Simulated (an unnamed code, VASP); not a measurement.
## Cross-check of F between VASP and the unnamed code

One calculation is typed for both programs; each brings its own data sets and cutoff. How far apart do they land? The structure shown is the end of the VASP relaxation below.

Main program and level: unnamed code; plane waves, with VASP 6.6.1 beside it; single point at PBEsol, single point at r2SCAN and single point at PBE.

## (1) The starting structure

The cell holds 2 atoms: 2 F. Its edges and angles: a = 12.000 Å, b = 12.500 Å, c = 13.000 Å, α = 90.0°, β = 90.0°, γ = 90.0°. Vacuum lies along a, b and c.

Coordinates:

```cif
data_structure
_symmetry_space_group_name_H-M 'P 1'
_symmetry_Int_Tables_number 1
_cell_length_a 12.0000
_cell_length_b 12.5000
_cell_length_c 13.0000
_cell_angle_alpha 90.000
_cell_angle_beta 90.000
_cell_angle_gamma 90.000
_cell_volume 1950.00
loop_
_atom_site_label
_atom_site_type_symbol
_atom_site_fract_x
_atom_site_fract_y
_atom_site_fract_z
_atom_site_occupancy
F1 F 0.50000 0.50000 0.44579 1
F2 F 0.50000 0.50000 0.55421 1
```

## (2) VASP: relaxation, PBEsol

This run makes the geometry at which the two programs are then compared.

Lines of VASP's logs that name or quote its potential files are left out.

INCAR reads:

```
SYSTEM = F
PREC = Accurate
ENCUT = 520
EDIFF = 1E-07
NELM = 100
ISMEAR = 0
SIGMA = 0.01
LREAL = .FALSE.
ALGO = Normal
GGA = PS
NBANDS = 13
LORBIT = 11
LWAVE = .FALSE.
LCHARG = .FALSE.
NCORE = 4
IBRION = 2
NSW = 50
ISIF = 2
EDIFFG = -0.005
LASPH = .TRUE.
ISYM = 0
```

POSCAR reads:

```
F
1.0
   12.0000000000      0.0000000000      0.0000000000
    0.0000000000     12.5000000000      0.0000000000
    0.0000000000      0.0000000000     13.0000000000
F
2
Direct
    0.5000000000      0.5000000000      0.4457692308
    0.5000000000      0.5000000000      0.5542307692
```

KPOINTS reads:

```
Automatic mesh
0
Gamma
1 1 1
0 0 0
```

PAW data sets: F (PBE family, release 64).

The run is started by

```bash
$ mpirun -np 4 vasp_std
```

Numbers of over 12 decimals in the logs are rounded to 6 here.

Log:

```text
[banner, memory and clock lines left out]
running    4 mpi-ranks, on    1 nodes
 distrk:  each k-point on    4 cores,    1 groups
 distr:  one band on    4 cores,    1 groups

 POSCAR found type information on POSCAR F
 POSCAR found :  1 types and       2 ions
|                                                                             |
|               ----> ADVICE to this user running VASP <----                  |
|                                                                             |
|     You enforced a specific xc type in the INCAR file but a different       |
|     [... a line on the potential file left out ...]
|     I HOPE YOU KNOW WHAT YOU ARE DOING!                                     |
|                                                                             |

 LDA part: xc-table for (Slater+PW92), standard interpolation
 POSCAR, INCAR and KPOINTS ok, starting setup
 FFT: planning ... GRIDC
 FFT: planning ... GRID_SOFT
 FFT: planning ... GRID
 WAVECAR not read
 entering main loop
       N       E                     dE             d eps       ncg     rms          rms(c)
DAV:   1     0.116285314635E+03    0.11629E+03   -0.33799E+03    42   0.526E+02
DAV:   2     0.404058453459E+02   -0.75879E+02   -0.75552E+02    34   0.136E+02
DAV:   3     0.156754251584E+01   -0.38838E+02   -0.38217E+02    52   0.499E+01
DAV:   4    -0.459946869512E+01   -0.61670E+01   -0.61197E+01    26   0.253E+01
DAV:   5    -0.475403606255E+01   -0.15457E+00   -0.15456E+00    39   0.509E+00    0.791E+00
DAV:   6    -0.407358163484E+01    0.68045E+00   -0.35863E-01    26   0.576E+00    0.446E+00
DAV:   7    -0.386557877098E+01    0.20800E+00   -0.41221E-01    36   0.631E+00    0.467E-01
DAV:   8    -0.386499391199E+01    0.58486E-03   -0.58163E-02    26   0.170E+00    0.941E-02
DAV:   9    -0.386528260809E+01   -0.28870E-03   -0.68564E-04    39   0.211E-01    0.571E-02
DAV:  10    -0.386575158610E+01   -0.46898E-03   -0.19838E-04    34   0.109E-01    0.188E-02
DAV:  11    -0.386596601955E+01   -0.21443E-03   -0.21888E-05    34   0.352E-02    0.751E-03
DAV:  12    -0.386615217951E+01   -0.18616E-03   -0.11105E-05    39   0.219E-02    0.438E-03
DAV:  13    -0.386630841510E+01   -0.15624E-03   -0.52542E-06    34   0.130E-02    0.231E-03
DAV:  14    -0.386646336568E+01   -0.15495E-03   -0.16782E-05    26   0.186E-02    0.162E-03
DAV:  15    -0.386651884958E+01   -0.55484E-04   -0.28738E-06    44   0.834E-03    0.190E-03
DAV:  16    -0.386655079828E+01   -0.31949E-04   -0.88338E-07    34   0.542E-03    0.103E-03
DAV:  17    -0.386656284304E+01   -0.12045E-04   -0.40009E-07    44   0.304E-03    0.290E-04
DAV:  18    -0.386656495070E+01   -0.21077E-05   -0.21212E-08    34   0.817E-04    0.160E-04
DAV:  19    -0.386656659633E+01   -0.16456E-05   -0.21562E-08    34   0.691E-04    0.128E-04
DAV:  20    -0.386656698269E+01   -0.38636E-06   -0.39613E-09    36   0.346E-04    0.450E-05
DAV:  21    -0.386656733405E+01   -0.35136E-06   -0.11859E-09    28   0.270E-04    0.262E-05
DAV:  22    -0.386656742649E+01   -0.92443E-07   -0.23203E-10    28   0.188E-04
   1 F= -.38665674E+01 E0= -.38665674E+01  d E =-.386657E+01
 curvature:   0.00 expect dE= 0.000E+00 dE for cont linesearch  0.000E+00
 trial: gam= 0.00000 g(F)=  0.409E-04 g(S)=  0.000E+00 ort = 0.000E+00 (trialstep = 0.100E+01)
 search vector abs. value=  0.409E-04
 bond charge predicted
       N       E                     dE             d eps       ncg     rms          rms(c)
DAV:   1    -0.386652281544E+01    0.44519E-04   -0.15420E-02    36   0.110E+00    0.410E-02
DAV:   2    -0.386649863158E+01    0.24184E-04   -0.21897E-04    26   0.137E-01    0.247E-02
DAV:   3    -0.386652402139E+01   -0.25390E-04   -0.69588E-06    36   0.241E-02    0.699E-03
DAV:   4    -0.386653241600E+01   -0.83946E-05   -0.39252E-07    26   0.548E-03    0.180E-03
DAV:   5    -0.386653395944E+01   -0.15434E-05   -0.60793E-08    26   0.208E-03    0.266E-04
DAV:   6    -0.386653410190E+01   -0.14246E-06   -0.40246E-09    18   0.545E-04    0.721E-05
DAV:   7    -0.386653422963E+01   -0.12773E-06   -0.23180E-09    36   0.290E-04    0.587E-05
DAV:   8    -0.386653436943E+01   -0.13980E-06   -0.10154E-09    28   0.237E-04    0.212E-05
DAV:   9    -0.386653448365E+01   -0.11423E-06   -0.19412E-09    36   0.220E-04    0.153E-05
DAV:  10    -0.386653451629E+01   -0.32635E-07    0.11505E-09    28   0.794E-05
   2 F= -.38665345E+01 E0= -.38665345E+01  d E =0.329102E-04
 trial-energy change:    0.000033  1 .order    0.000033   -0.000041    0.000107
 step:   0.2769(harm=  0.2769)  dis= 0.00027  next Energy=    -3.866573 (dE=-0.566E-05)
 bond charge predicted
       N       E                     dE             d eps       ncg     rms          rms(c)
DAV:   1    -0.386656685153E+01   -0.32368E-04   -0.80639E-03    26   0.796E-01    0.297E-02
DAV:   2    -0.386655251364E+01    0.14338E-04   -0.11409E-04    26   0.994E-02    0.178E-02
DAV:   3    -0.386656752487E+01   -0.15011E-04   -0.36428E-06    36   0.177E-02    0.508E-03
DAV:   4    -0.386657164103E+01   -0.41162E-05   -0.18553E-07    26   0.395E-03    0.127E-03
DAV:   5    -0.386657275014E+01   -0.11091E-05   -0.32806E-08    26   0.157E-03    0.193E-04
DAV:   6    -0.386657280959E+01   -0.59449E-07   -0.16608E-09    18   0.394E-04
   3 F= -.38665728E+01 E0= -.38665728E+01  d E =-.538310E-05
 curvature:  -0.14 expect dE=-0.716E-10 dE for cont linesearch -0.716E-10
 trial: gam=-0.00355 g(F)=  0.517E-09 g(S)=  0.000E+00 ort = 0.145E-06 (trialstep = 0.855E+00)
 search vector abs. value=  0.100E-09
 reached required accuracy - stopping structural energy minimisation
```

From OUTCAR (step 2):

```text
ion  position               nearest neighbor table
   1  0.500  0.500  0.446-   2 1.41
   2  0.500  0.500  0.554-   1 1.41

 Found      1 irreducible k-points:

   k-points           NKPTS =      1   k-points in BZ     NKDIM =      1   number of bands    NBANDS=     13

   dimension x,y,z NGX =    90 NGY =   96 NGZ =   98
   dimension x,y,z NGXF=   180 NGYF=  192 NGZF=  196

   ENCUT  =  520.0 eV  38.22 Ry    6.18 a.u.  22.31 23.24 24.17*2*pi/ulx,y,z

   NELECT =      14.0000    total number of electrons

 k-points in reciprocal lattice and weights: Automatic mesh
   0.00000000  0.00000000  0.00000000       1.000

 average (electrostatic) potential at core
       1 -87.6767       2 -87.6767

 E-fermi :  -9.1990

 k-point     1 :       0.0000    0.0000    0.0000
  band No.  band energies     occupation
    ...
      3     -15.3910      2.00000
      4     -12.7579      2.00000
      5     -12.7579      2.00000
      6      -9.3091      2.00000
      7      -9.3090      2.00000
      8      -5.7962      0.00000
      9      -0.1906      0.00000
     10       0.6261      0.00000
     11       0.7476      0.00000
     12       0.8387      0.00000
    ...

  Total       -0.1219055     -0.1247703     -0.0970679     -0.0000000      0.0000000     -0.0000000
  in kB       -0.1001611     -0.1025149     -0.0797539     -0.0000000      0.0000000     -0.0000000
  external PRESSURE =      -0.0941433 kB  Pullay stress =       0.0000000 kB

  energy-cutoff  :      520.00
  volume of cell :     1950.00
      direct lattice vectors                 reciprocal lattice vectors
    12.000000000  0.000000000  0.000000000     0.083333333  0.000000000  0.000000000
     0.000000000 12.500000000  0.000000000     0.000000000  0.080000000  0.000000000
     0.000000000  0.000000000 13.000000000     0.000000000  0.000000000  0.076923077

 POSITION                                       TOTAL-FORCE (eV/Angst)
 -----------------------------------------------------------------------------------
      6.00000      6.25000      5.79527        -0.000000      0.000000      0.000073
      6.00000      6.25000      7.20473         0.000000     -0.000000     -0.000073
 -----------------------------------------------------------------------------------
    total drift:                               -0.000000      0.000000     -0.000000

  FREE ENERGIE OF THE ION-ELECTRON SYSTEM (eV)
  ---------------------------------------------------
  free  energy   TOTEN  =        -3.8665728096 eV

  energy  without entropy=       -3.8665728096  energy(sigma->0) =       -3.86657281

 reached required accuracy - stopping structural energy minimisation

 total charge
# of ion       s       p       d       tot
------------------------------------------
    1        1.763   4.117   0.000   5.879
    2        1.763   4.117   0.000   5.879
--------------------------------------------------
tot          3.525   8.234   0.000  11.759
```

## (3) the unnamed code: single point, PBEsol

The unnamed code runs on its default PAW (the set named soft_2) files.

The same cell, functional, mesh and smearing now go to the unnamed code, which takes its cutoff from its data sets.

input.yaml reads:

```yaml
crystal:
  lattice:
    - [12.0, 0.0, 0.0]
    - [0.0, 12.5, 0.0]
    - [0.0, 0.0, 13.0]
  atoms:
    - { symbol: F, position: [0.5, 0.5, 0.44579038] }
    - { symbol: F, position: [0.5, 0.5, 0.55420962] }
hamiltonian:
  xc: pbesol
  pseudopotentials: { kind: paw }
kpoints:
  mp_grid: { grid: [1, 1, 1] }
scf:
  occupations: { method: gaussian, width: 0.01 }
  n_extra_bands: 4
output:
  forces: true
  eigenvalues: true
```

The run is started by

```bash
$ dft run input.yaml --threads 2 --pin off --max-ram 4608MiB --backend cpu --events-out ev --progress --plain --runs-dir out
```

Log:

```text
scf.n_extra_bands = 4 over 7 filled bands (N_el = 14.0): the run solves 11 bands
Engine: dft, aarch64-unknown-linux-gnu
Pseudopotentials: kind: paw
Pseudopotential: F, paw, valence charge 7, recommended cutoff 420 eV (normal), F.paw
Functional definition: PBEsol
  exchange = pbesol_x
  correlation = pbesol_c
Crystal: 2 atoms, lattice volume = 1950.000 Å³
Basis set: ecut = 420 eV, 38063 PW (Γ), exchange–correlation on 162×180×180 points (8 copies of the dense FFT grid, shifted against one another)
Bands: 11, of which v1, the nominal top of the filled ones, is band 7 counted from 1 (6 counted from 0)
Symmetry: 8 space group operations
Space group: Pmmm (ITA 47), of the structure as read, at distance tolerance 1.2e-4 Å
k-points: 1
Non-local potential: F, projectors of the file, l = 0: 2, l = 1: 2, l = 2: 1
PAW form: soft (Blöchl's): semilocal exchange-correlation on the pseudo side does not see the compensation charge
PAW frozen core: F, regenerated for the run's functional, and the local potential with it (the file was generated under x = pbe(κ = 0.804, μ = 0.219515), c = pbe(β = 0.066725))
PAW one-centre angular grid: F, 110 points (default); XC on 64 Gauss nodes
Initial density: superposition of atomic densities (neutral atoms: chi_scale 0, normalization atom), corrected by the library's trained network
Initial wavefunctions: pseudopotential atomic-orbital guess
Functional: x = pbesol(κ = 0.804, μ = 0.123457), c = pbesol(β = 0.046)
SCF iter   1: F=—  HF=-1595.285177 eV  |F-HF|=—  |Δ(HF+E_count)|=         —  Δρ=9.80e-4  dr2=7.29e-3  ethr=1.77e-3  ⟨swp⟩=5.0  Hψ=70  notcnv=0
preconditioner: auto → Resta (q_TF=auto, 1.198 Å⁻¹)  ε∞=1.1  [insulator: Δε(μ)=3.583 eV  Ē_g=10.623 eV  σ=0.010 eV  W_gap=1.00  n_scr=56 (ndim 8)  ℏωp=2.7 eV  f_vac=0.960  D(μ)=0.00/eV (n_scr^D=0)  ε∞_Penn≈1.1  vacuum switching on, ρ_ref=8.2e-3 e/Å³]
SCF iter   2: F=—  HF=-1595.283066 eV  |F-HF|=—  |Δ(HF+E_count)|=   2.11e-3  Δρ=1.41e-4  dr2=1.34e-4  ethr=5.21e-5  ⟨swp⟩=3.0  Hψ=40  notcnv=0
SCF iter   3: F=—  HF=-1595.283341 eV  |F-HF|=—  |Δ(HF+E_count)|=   2.75e-4  Δρ=7.94e-5  dr2=2.68e-5  ethr=9.58e-7  ⟨swp⟩=5.0  Hψ=24  notcnv=0
SCF iter   4: F=—  HF=-1595.283490 eV  |F-HF|=—  |Δ(HF+E_count)|=   1.49e-4  Δρ=7.45e-6  dr2=3.24e-7  ethr=1.91e-7  ⟨swp⟩=6.0  Hψ=28  notcnv=0
iter 5 did not close the SCF: its close was put off for the readings that it lacked (scf_convergence_deferred on its scf_iter line)
SCF iter   5: F=-1595.283497 eV  HF=-1595.283497 eV  |F-HF|=3.14e-7  |Δ(HF+E_count)|=   6.21e-6  Δρ=1.42e-6  dr2=6.89e-9  ethr=2.32e-9  ⟨swp⟩=2.0  Hψ=20  notcnv=0
SCF iter   6: F=-1595.283497 eV  HF=-1595.283497 eV  |F-HF|=4.35e-10  |Δ(HF+E_count)|=   3.14e-7  Δρ=9.35e-8  dr2=5.90e-11  ethr=4.92e-11  ⟨swp⟩=5.0  Hψ=57  notcnv=0
SCF 1 converged in 6 iterations: F = -1595.283497 eV  dr2 = 5.90e-11
  greatest PAW one-centre occupation: 0.938 electrons in one spin orbital (limit 2), on the F atom at site 1 (counted from 0), in its partial waves of l = 0
SCF converged after 6 iterations
Free energy (F): -1595.283497 eV
Harris-Foulkes:  -1595.283497 eV  (|F-HF|=4.35e-10)
Internal energy: -1595.283497 eV  (E = F + TS)
E sigma→0 (E₀):  -1595.283497 eV
Fermi energy:    -7.488076 eV
--- Per-component energies (eV) ---
  E_band       = -241.441211
  E_kinetic    = 403.092251
  E_local      = -3113.448774  (includes V_loc(G=0)·N_el)
  E_nonlocal   = 147.477458
  E_hartree    = 1323.653241
  E_xc         = -153.565000
  E_vxc        = -197.775592  (∫ρ·V_xc dr)
  E_paw        = -384.492228  (= ΣΔE_a)
  E_vpaw       = -128.097350  (= ΣTr[D̂ρ^β])
  E_aug_tail   = 0.003999  (compensation charges beyond the density's cutoff)
  E_ewald      = 181.910671
  E_core_change = 0.084885  (= ΣΔE_core)
  E_smearing   = -0.000000  (= −TS)
  E_closure    = -0.000000  (closes the sum)
  Σ components = -1595.283497   (vs F -1595.283497, Δ=0.00e0)
--- Forces (eV/Å), atoms counted from 1 ---
  atom   1  F      0.00000000     0.00000000     0.41241964
  atom   2  F      0.00000000     0.00000000    -0.41241964
  max |Σ_I F_I| component: 0.00e0 eV/Å
--- Band table (eV) ---
  k-point 0: bands = [... 3 lower, -12.7322, -12.7322, -9.2799, -9.2799, -5.6963, -0.1781, 0.6376, 0.7612]
```

Run time: 5.8 s. Hardware: 2 threads of Arm Neoverse N1, shared host; peak memory 0.87 GiB.

## (4) Side by side

Known differences besides the potentials themselves: the cutoff is 420 eV in the unnamed code and 520 eV in VASP; the unnamed code makes its cores anew for this functional, VASP keeps those of its PBE data sets. Total energies have different zeros and are not compared.

Both answers:

```
              quantity  unnamed  VASP  difference
gap on the k mesh (eV)   3.584  3.513      +0.071
```

At this near-relaxed geometry the largest component of a force difference is 412 meV/Å.

## (5) Other set-ups

Further runs change the set-up of one program: the unnamed code's method, potentials or start, or VASP's data sets, cutoff or form of LDA. The table gives the unnamed code less VASP for each quantity, since a change that brings one quantity closer may part another.

```
                                        run  r.m.s. force difference (meV/Å)  gap on the k mesh (eV)
                                   as above                              238                   0.071
                       cores kept as stored                              232                   0.072
  unnamed's larger PAW set (cutoff 1300 eV)                              264                   0.085
norm-conserving potentials (cutoff 1143 eV)                              231                   -0.13
```

Wall times of the further runs, in the table's order: the unnamed code 6 s, the unnamed code 29 s and the unnamed code 21 s, on 2 threads of Arm Neoverse N1, shared host.

## (6) VASP: relaxation, r2SCAN

This run makes the geometry at which the two programs are then compared.

Edit INCAR of step 2 so:

```diff
@@ -9,3 +9,4 @@
 ALGO = Normal
-GGA = PS
+METAGGA = R2SCAN
+LASPH = .TRUE.
 NBANDS = 13
@@ -19,3 +20,2 @@
 EDIFFG = -0.005
-LASPH = .TRUE.
 ISYM = 0
```

POSCAR is that of step 2.

KPOINTS is that of step 2.

The run is started by

```bash
$ mpirun -np 4 vasp_std
```

Log:

```text
[banner, memory and clock lines left out]
running    4 mpi-ranks, on    1 nodes
[...]
[... a notice as in an earlier step ...]

 LDA part: xc-table for (None), standard interpolation
 POSCAR, INCAR and KPOINTS ok, starting setup
[...]
entering main loop
       N       E                     dE             d eps       ncg     rms          rms(c)
DAV:   1     0.113390008419E+03    0.11339E+03   -0.35502E+03    42   0.526E+02
DAV:   2     0.348278184543E+02   -0.78562E+02   -0.77621E+02    34   0.142E+02
DAV:   3    -0.683445776006E+01   -0.41662E+02   -0.41153E+02    52   0.558E+01
DAV:   4    -0.114926119590E+02   -0.46582E+01   -0.46492E+01    26   0.255E+01
[...]
DAV:  20    -0.613661407506E+01   -0.13505E-05   -0.10460E-07    26   0.485E-03    0.640E-05
DAV:  21    -0.613661439346E+01   -0.31841E-06   -0.76940E-08    26   0.375E-03    0.733E-05
DAV:  22    -0.613661448081E+01   -0.87349E-07   -0.44932E-08    18   0.267E-03
   1 F= -.61366145E+01 E0= -.61366145E+01  d E =-.613661E+01
[...]
DAV:   5    -0.613658255808E+01   -0.20730E-05   -0.11879E-06    26   0.128E-02    0.329E-04
DAV:   6    -0.613658266676E+01   -0.10868E-06   -0.42064E-08    31   0.272E-03    0.939E-05
DAV:   7    -0.613658274681E+01   -0.80053E-07   -0.28360E-08    36   0.259E-03
   2 F= -.61365827E+01 E0= -.61365827E+01  d E =0.317340E-04
 trial-energy change:    0.000032  1 .order    0.000031   -0.000037    0.000100
 step:   0.2719(harm=  0.2719)  dis= 0.00026  next Energy=    -6.136620 (dE=-0.509E-05)
[...]
N       E                     dE             d eps       ncg     rms          rms(c)
DAV:   1    -0.613656328489E+01    0.19382E-04   -0.78138E-03    26   0.802E-01    0.284E-02
DAV:   2    -0.613660138242E+01   -0.38098E-04   -0.15461E-04    26   0.113E-01    0.187E-02
DAV:   3    -0.613661049917E+01   -0.91167E-05   -0.38843E-06    36   0.219E-02    0.703E-03
DAV:   4    -0.613661886736E+01   -0.83682E-05   -0.69392E-07    26   0.122E-02    0.137E-03
DAV:   5    -0.613661937649E+01   -0.50913E-06   -0.17019E-07    36   0.517E-03    0.256E-04
DAV:   6    -0.613661943053E+01   -0.54042E-07   -0.27438E-08    26   0.240E-03
   3 F= -.61366194E+01 E0= -.61366194E+01  d E =-.494972E-05
[...]
reached required accuracy - stopping structural energy minimisation
```

From OUTCAR (step 6):

```text
  Total       -0.1092586     -0.1178624     -0.1187708      0.0000000      0.0000000     -0.0000000
  in kB       -0.0897701     -0.0968392     -0.0975856      0.0000000      0.0000000     -0.0000000
  external PRESSURE =      -0.0947316 kB  Pullay stress =       0.0000000 kB

 POSITION                                       TOTAL-FORCE (eV/Angst)
 -----------------------------------------------------------------------------------
      6.00000      6.25000      5.79474         0.000000      0.000000      0.000078
      6.00000      6.25000      7.20526        -0.000000     -0.000000     -0.000078
 -----------------------------------------------------------------------------------
    total drift:                               -0.000000      0.000000     -0.000000

  FREE ENERGIE OF THE ION-ELECTRON SYSTEM (eV)
  ---------------------------------------------------
  free  energy   TOTEN  =        -6.1366194305 eV

  energy  without entropy=       -6.1366194305  energy(sigma->0) =       -6.13661943

[... 3 parts as in an earlier step ...]

[... 1 further part left out ...]
[key lines of the parts left out:]
E-fermi :  -9.8725
```

## (7) the unnamed code: single point, r2SCAN

The same cell, functional, mesh and smearing now go to the unnamed code, which takes its cutoff from its data sets.

The structure compared here is the end of the VASP relaxation.

input.yaml, the sections that differ from step 3:

```yaml
crystal:
  lattice:
    - [12.0, 0.0, 0.0]
    - [0.0, 12.5, 0.0]
    - [0.0, 0.0, 13.0]
  atoms:
    - { symbol: F, position: [0.5, 0.5, 0.44574935] }
    - { symbol: F, position: [0.5, 0.5, 0.55425065] }
hamiltonian:
  xc: r2scan
  pseudopotentials: { kind: paw }
# kpoints, scf, output: as in step 3
```

The run is started by

```bash
$ dft run input.yaml --threads 2 --pin off --max-ram 4608MiB --backend cpu --events-out ev --progress --plain --runs-dir out
```

Log:

```text
[...]
Crystal: 2 atoms, lattice volume = 1950.000 Å³
Basis set: ecut = 500 eV, 49521 PW (Γ), exchange–correlation on 360×384×384 points (64 copies of the dense FFT grid, shifted against one another)
Bands: 11, of which v1, the nominal top of the filled ones, is band 7 counted from 1 (6 counted from 0)
Symmetry: 8 space group operations
[...]
k-points: 1
[...]
SCF converged after 6 iterations
Free energy (F): -1613.707379 eV
[...]
Internal energy: -1613.707379 eV  (E = F + TS)
E sigma→0 (E₀):  -1613.707379 eV
Fermi energy:    -7.602830 eV
[...]
--- Forces (eV/Å), atoms counted from 1 ---
  atom   1  F      0.00000000     0.00000000     0.54519695
  atom   2  F      0.00000000     0.00000000    -0.54519695
  max |Σ_I F_I| component: 0.00e0 eV/Å
--- Band table (eV) ---
  k-point 0: bands = [... 3 lower, -13.3673, -13.3673, -9.8857, -9.8857, -5.3200, 0.0224, 0.8972, 0.9209]
```

It took 32 s on 2 threads; peak memory 4.2 GiB.

[end of part 1 of 2]

[Lines on the potential files, build, host, timing and source positions are cut from VASP's logs without a mark.]

[Logs are printed without paths, hosts, clocks, repeated set-up lines and the standing remarks that a program may print on its own settings, such as how far it seeks lower states.]

[Hosts, paths, dates, database ids (printed as entryN), source tags and the programs' standing remarks are cut or masked in the printed files.]
